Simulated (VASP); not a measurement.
# SiC with r2SCAN + rVV10: from relaxation to properties, part 4 of 5

Aim: relax SiC with r2SCAN + rVV10, compute its properties on that cell and hold them against experiment. Left out of this account: 1 further run (core levels: core levels are not valid at this level). The start is a computed cell from the Materials Project.

VASP 6.6.1; r2SCAN with rVV10; plane waves and PAW (Si, C).

So far, gap on the k-mesh (eV): step 2 (full relaxation (r2SCAN + rVV10)) 2.58; step 5 (density of states (r2SCAN + rVV10)) 2.58. The relaxed cell has a = 3.074, c = 10.065 Å (conventional setting).

### 6. Vibrations at Γ (r2SCAN + rVV10)

Zone-centre modes test whether the atoms sit at a minimum within this cell. IBRION = 6 takes the force constants from differences of forces between displaced cells, so the forces must be tight.

Contents of INCAR:

```
SYSTEM = SiC
PREC = Accurate
ENCUT = 520
EDIFF = 1E-08
NELM = 100
ISMEAR = 0
SIGMA = 0.05
LREAL = .FALSE.
ALGO = Normal
METAGGA = R2SCAN
LUSE_VDW = .TRUE.
IVDW_NL = 2
BPARAM = 11.95
CPARAM = 0.0093
LASPH = .TRUE.
NBANDS = 24
LORBIT = 11
LWAVE = .FALSE.
LCHARG = .FALSE.
KPAR = 4
IBRION = 6
NFREE = 2
POTIM = 0.015
ISIF = 2
NSW = 1
```

Contents of POSCAR:

```
SiC
1.0
    3.0741172103      0.0000000000      0.0000000000
   -1.5370586051      2.6622635983      0.0000000000
    0.0000000000      0.0000000000     10.0654048492
Si C
4 4
Direct
    0.6666666700      0.3333333300      0.9378399627
    0.3333333300      0.6666666700      0.4378399627
    0.0000000000      0.0000000000      0.6878876851
    0.0000000000      0.0000000000      0.1878876851
    0.6666666700      0.3333333300      0.7498034696
    0.3333333300      0.6666666700      0.2498034696
    0.0000000000      0.0000000000      0.5004678826
    0.0000000000      0.0000000000      0.0004678826
```

Contents of KPOINTS:

```
Automatic mesh
0
Gamma
8 8 3
0 0 0
```

Potentials, in the order of the species: Si and C (PBE family, release 64).

On the command line:

```
mpirun -np 4 vasp_std
```

The log of the run:

```text
[... set-up lines as in an earlier step ...]
 entering main loop
       N       E                     dE             d eps       ncg     rms          rms(c)
Total rVV10 correction in eV:      0.2932533    37.6579475
Total rVV10 correction in eV:      0.2932533    37.6579475
Total rVV10 correction in eV:      0.2932533    37.6579475
Total rVV10 correction in eV:      0.2932533    37.6579475
DAV:   1     0.587959557607E+02    0.58796E+02   -0.15015E+04   960   0.125E+03
DAV:   2    -0.818600645848E+02   -0.14066E+03   -0.13014E+03  1328   0.205E+02
[... 1 cycle as in an earlier step ...]
DAV:   4    -0.888865779695E+02   -0.90582E-01   -0.90496E-01  1224   0.590E+00
DAV:   5    -0.888883186638E+02   -0.17407E-02   -0.17403E-02  1272   0.762E-01    0.185E+01
Total rVV10 correction in eV:      0.3527252    37.6579475
Total rVV10 correction in eV:      0.3527252    37.6579475
Total rVV10 correction in eV:      0.3527252    37.6579475
Total rVV10 correction in eV:      0.3527252    37.6579475
[... 1 cycle as in an earlier step ...]
Total rVV10 correction in eV:      0.3884390    37.6579475
Total rVV10 correction in eV:      0.3884390    37.6579475
Total rVV10 correction in eV:      0.3884390    37.6579475
Total rVV10 correction in eV:      0.3884390    37.6579475
[... 1 cycle as in an earlier step ...]
Total rVV10 correction in eV:      0.4089520    37.6579476
Total rVV10 correction in eV:      0.4089520    37.6579476
Total rVV10 correction in eV:      0.4089520    37.6579476
Total rVV10 correction in eV:      0.4089520    37.6579476
DAV:   8    -0.768825644269E+02   -0.30729E-01   -0.69251E-02  1168   0.172E+00    0.850E-01
Total rVV10 correction in eV:      0.4190787    37.6579476
Total rVV10 correction in eV:      0.4190787    37.6579476
Total rVV10 correction in eV:      0.4190787    37.6579476
Total rVV10 correction in eV:      0.4190787    37.6579476
[... 1 cycle as in an earlier step ...]
Total rVV10 correction in eV:      0.4190163    37.6579476
Total rVV10 correction in eV:      0.4190163    37.6579476
Total rVV10 correction in eV:      0.4190163    37.6579476
Total rVV10 correction in eV:      0.4190163    37.6579476
DAV:  10    -0.768849789778E+02   -0.13524E-03   -0.39548E-04  1208   0.113E-01    0.540E-02
Total rVV10 correction in eV:      0.4196089    37.6579476
Total rVV10 correction in eV:      0.4196089    37.6579476
Total rVV10 correction in eV:      0.4196089    37.6579476
Total rVV10 correction in eV:      0.4196089    37.6579476
[... 1 cycle as in an earlier step ...]
Total rVV10 correction in eV:      0.4195609    37.6579476
Total rVV10 correction in eV:      0.4195609    37.6579476
Total rVV10 correction in eV:      0.4195609    37.6579476
Total rVV10 correction in eV:      0.4195609    37.6579476
DAV:  12    -0.768849982456E+02   -0.55942E-06   -0.41639E-06  1216   0.127E-02    0.577E-03
Total rVV10 correction in eV:      0.4195520    37.6579476
Total rVV10 correction in eV:      0.4195520    37.6579476
Total rVV10 correction in eV:      0.4195520    37.6579476
Total rVV10 correction in eV:      0.4195520    37.6579476
DAV:  13    -0.768849980761E+02    0.16951E-06   -0.11528E-06  1264   0.511E-03    0.701E-04
Total rVV10 correction in eV:      0.4195507    37.6579476
Total rVV10 correction in eV:      0.4195507    37.6579476
Total rVV10 correction in eV:      0.4195507    37.6579476
Total rVV10 correction in eV:      0.4195507    37.6579476
DAV:  14    -0.768849980373E+02    0.38819E-07   -0.46339E-08  1208   0.136E-03    0.672E-04
Total rVV10 correction in eV:      0.4195488    37.6579476
Total rVV10 correction in eV:      0.4195488    37.6579476
Total rVV10 correction in eV:      0.4195488    37.6579476
Total rVV10 correction in eV:      0.4195488    37.6579476
DAV:  15    -0.768849980179E+02    0.19406E-07   -0.13451E-08   872   0.632E-04    0.168E-04
Total rVV10 correction in eV:      0.4195486    37.6579476
Total rVV10 correction in eV:      0.4195486    37.6579476
Total rVV10 correction in eV:      0.4195486    37.6579476
Total rVV10 correction in eV:      0.4195486    37.6579476
DAV:  16    -0.768849980144E+02    0.35370E-08   -0.22927E-09   880   0.302E-04
Total rVV10 correction in eV:      0.4195487    37.6579476
Total rVV10 correction in eV:      0.4195487    37.6579476
Total rVV10 correction in eV:      0.4195487    37.6579476
Total rVV10 correction in eV:      0.4195487    37.6579476
Total rVV10 correction in eV:      0.4195486    37.6579476
Total rVV10 correction in eV:      0.4195486    37.6579476
Total rVV10 correction in eV:      0.4195486    37.6579476
Total rVV10 correction in eV:      0.4195486    37.6579476
   1 F= -.76884998E+02 E0= -.76884998E+02  d E =-.720997E-11
 Found     8 degrees of freedom:
 Finite differences POTIM= 0.01500 DOF=   8
 bond charge predicted
       N       E                     dE             d eps       ncg     rms          rms(c)
Total rVV10 correction in eV:      0.4195541    37.6579476
Total rVV10 correction in eV:      0.4195541    37.6579476
Total rVV10 correction in eV:      0.4195541    37.6579476
Total rVV10 correction in eV:      0.4195541    37.6579476
DAV:   1    -0.768823186967E+02    0.26793E-02   -0.52848E-02  4872   0.133E+00    0.950E-02
Total rVV10 correction in eV:      0.4195516    37.6579475
Total rVV10 correction in eV:      0.4195516    37.6579475
Total rVV10 correction in eV:      0.4195516    37.6579475
Total rVV10 correction in eV:      0.4195516    37.6579475
DAV:   2    -0.768826510325E+02   -0.33234E-03   -0.14969E-03  6264   0.246E-01    0.586E-02
Total rVV10 correction in eV:      0.4195497    37.6579475
Total rVV10 correction in eV:      0.4195497    37.6579475
Total rVV10 correction in eV:      0.4195497    37.6579475
Total rVV10 correction in eV:      0.4195497    37.6579475
DAV:   3    -0.768826823991E+02   -0.31367E-04   -0.67466E-05  5856   0.580E-02    0.167E-02
Total rVV10 correction in eV:      0.4195489    37.6579475
Total rVV10 correction in eV:      0.4195489    37.6579475
Total rVV10 correction in eV:      0.4195489    37.6579475
Total rVV10 correction in eV:      0.4195489    37.6579475
DAV:   4    -0.768826897339E+02   -0.73347E-05   -0.14149E-05  6256   0.233E-02    0.432E-03
Total rVV10 correction in eV:      0.4195486    37.6579475
Total rVV10 correction in eV:      0.4195486    37.6579475
Total rVV10 correction in eV:      0.4195486    37.6579475
Total rVV10 correction in eV:      0.4195486    37.6579475
DAV:   5    -0.768826899970E+02   -0.26319E-06   -0.15015E-06  5976   0.815E-03    0.773E-04
Total rVV10 correction in eV:      0.4195487    37.6579475
Total rVV10 correction in eV:      0.4195487    37.6579475
Total rVV10 correction in eV:      0.4195487    37.6579475
Total rVV10 correction in eV:      0.4195487    37.6579475
DAV:   6    -0.768826900135E+02   -0.16407E-07   -0.12314E-07  6184   0.203E-03    0.376E-04
Total rVV10 correction in eV:      0.4195487    37.6579475
Total rVV10 correction in eV:      0.4195487    37.6579475
Total rVV10 correction in eV:      0.4195487    37.6579475
Total rVV10 correction in eV:      0.4195487    37.6579475
DAV:   7    -0.768826900045E+02    0.89613E-08   -0.31972E-09  4304   0.410E-04
Total rVV10 correction in eV:      0.4195487    37.6579475
Total rVV10 correction in eV:      0.4195487    37.6579475
Total rVV10 correction in eV:      0.4195487    37.6579475
Total rVV10 correction in eV:      0.4195487    37.6579475
Total rVV10 correction in eV:      0.4195487    37.6579475
Total rVV10 correction in eV:      0.4195487    37.6579475
Total rVV10 correction in eV:      0.4195487    37.6579475
Total rVV10 correction in eV:      0.4195487    37.6579475
   2 F= -.76882690E+02 E0= -.76882690E+02  d E =-.831666E-11
[... from here on, the cycles between the ionic steps are left out ...]
   3 F= -.76882690E+02 E0= -.76882690E+02  d E =-.832036E-11
   4 F= -.76881468E+02 E0= -.76881468E+02  d E =-.774038E-11
   5 F= -.76881392E+02 E0= -.76881392E+02  d E =-.182708E-10
   6 F= -.76882668E+02 E0= -.76882668E+02  d E =-.113474E-17
   7 F= -.76882668E+02 E0= -.76882668E+02  d E =-.113533E-17
   8 F= -.76881464E+02 E0= -.76881464E+02  d E =-.152817E-11
   9 F= -.76881369E+02 E0= -.76881369E+02  d E =-.645930E-17
  10 F= -.76882720E+02 E0= -.76882720E+02  d E =-.170583E-10
  11 F= -.76882720E+02 E0= -.76882720E+02  d E =-.170592E-10
  12 F= -.76881831E+02 E0= -.76881831E+02  d E =-.496634E-18
  13 F= -.76881928E+02 E0= -.76881928E+02  d E =-.279189E-11
  14 F= -.76882720E+02 E0= -.76882720E+02  d E =-.848463E-11
  15 F= -.76882720E+02 E0= -.76882720E+02  d E =-.848447E-11
  16 F= -.76881781E+02 E0= -.76881781E+02  d E =-.403932E-18
 Finite differences progress:
  Degree of freedom:   8/  8
  Displacement:        1/  2
  Total:              15/ 16
 bond charge predicted
       N       E                     dE             d eps       ncg     rms          rms(c)
Total rVV10 correction in eV:      0.4195618    37.6579476
Total rVV10 correction in eV:      0.4195618    37.6579476
Total rVV10 correction in eV:      0.4195618    37.6579476
Total rVV10 correction in eV:      0.4195618    37.6579476
DAV:   1    -0.768842004347E+02   -0.24195E-02   -0.18632E+00  1232   0.858E+00    0.421E-01
Total rVV10 correction in eV:      0.4195677    37.6579476
Total rVV10 correction in eV:      0.4195677    37.6579476
Total rVV10 correction in eV:      0.4195677    37.6579476
Total rVV10 correction in eV:      0.4195677    37.6579476
DAV:   2    -0.768826320328E+02    0.15684E-02   -0.18211E-02  1592   0.100E+00    0.156E-01
Total rVV10 correction in eV:      0.4195827    37.6579476
Total rVV10 correction in eV:      0.4195827    37.6579476
Total rVV10 correction in eV:      0.4195827    37.6579476
Total rVV10 correction in eV:      0.4195827    37.6579476
DAV:   3    -0.768817917779E+02    0.84025E-03   -0.25209E-03  1600   0.452E-01    0.582E-02
Total rVV10 correction in eV:      0.4195842    37.6579476
Total rVV10 correction in eV:      0.4195842    37.6579476
Total rVV10 correction in eV:      0.4195842    37.6579476
Total rVV10 correction in eV:      0.4195842    37.6579476
DAV:   4    -0.768818612970E+02   -0.69519E-04   -0.12229E-03  1584   0.220E-01    0.439E-02
Total rVV10 correction in eV:      0.4195817    37.6579476
Total rVV10 correction in eV:      0.4195817    37.6579476
Total rVV10 correction in eV:      0.4195817    37.6579476
Total rVV10 correction in eV:      0.4195817    37.6579476
DAV:   5    -0.768818608359E+02    0.46109E-06   -0.45848E-05  1536   0.413E-02    0.275E-02
Total rVV10 correction in eV:      0.4195800    37.6579476
Total rVV10 correction in eV:      0.4195800    37.6579476
Total rVV10 correction in eV:      0.4195800    37.6579476
Total rVV10 correction in eV:      0.4195800    37.6579476
DAV:   6    -0.768818604739E+02    0.36202E-06   -0.17457E-05  1600   0.240E-02    0.605E-03
Total rVV10 correction in eV:      0.4195800    37.6579476
Total rVV10 correction in eV:      0.4195800    37.6579476
Total rVV10 correction in eV:      0.4195800    37.6579476
Total rVV10 correction in eV:      0.4195800    37.6579476
DAV:   7    -0.768818604080E+02    0.65971E-07   -0.14004E-06  1704   0.993E-03    0.282E-03
Total rVV10 correction in eV:      0.4195802    37.6579476
Total rVV10 correction in eV:      0.4195802    37.6579476
Total rVV10 correction in eV:      0.4195802    37.6579476
Total rVV10 correction in eV:      0.4195802    37.6579476
DAV:   8    -0.768818604817E+02   -0.73745E-07   -0.12492E-06  1584   0.617E-03    0.140E-03
Total rVV10 correction in eV:      0.4195800    37.6579476
Total rVV10 correction in eV:      0.4195800    37.6579476
Total rVV10 correction in eV:      0.4195800    37.6579476
Total rVV10 correction in eV:      0.4195800    37.6579476
DAV:   9    -0.768818604699E+02    0.11776E-07   -0.96954E-08  1552   0.201E-03    0.850E-04
Total rVV10 correction in eV:      0.4195799    37.6579476
Total rVV10 correction in eV:      0.4195799    37.6579476
Total rVV10 correction in eV:      0.4195799    37.6579476
Total rVV10 correction in eV:      0.4195799    37.6579476
DAV:  10    -0.768818604651E+02    0.48021E-08   -0.11830E-08  1128   0.837E-04
Total rVV10 correction in eV:      0.4195800    37.6579476
Total rVV10 correction in eV:      0.4195800    37.6579476
Total rVV10 correction in eV:      0.4195800    37.6579476
Total rVV10 correction in eV:      0.4195800    37.6579476
Total rVV10 correction in eV:      0.4195799    37.6579476
Total rVV10 correction in eV:      0.4195799    37.6579476
Total rVV10 correction in eV:      0.4195799    37.6579476
Total rVV10 correction in eV:      0.4195799    37.6579476
  17 F= -.76881860E+02 E0= -.76881860E+02  d E =-.317342E-11
 Finite differences progress:
  Degree of freedom:   8/  8
  Displacement:        2/  2
  Total:              16/ 16
```

Elapsed: 21 min, on 4 MPI ranks of Intel Xeon 6975P-C (Granite Rapids), shared host; peak memory 2.1 GiB.

[end of part 4 of 5]

[Lines on the potential files, build, host, timing and source positions are cut from VASP's logs without a mark.]

[Logs are printed without paths, hosts, clocks, repeated set-up lines and the standing remarks that a program may print on its own settings, such as how far it seeks lower states.]

[Hosts, paths, dates, database ids (printed as entryN), source tags and the programs' standing remarks are cut or masked in the printed files.]

[A measured line is paired with the nearest computed mode of its activity, which favours agreement.]

[In band tables of VASP the shares of atoms and orbitals are scaled to a sum of 1 inside the atoms' spheres.]
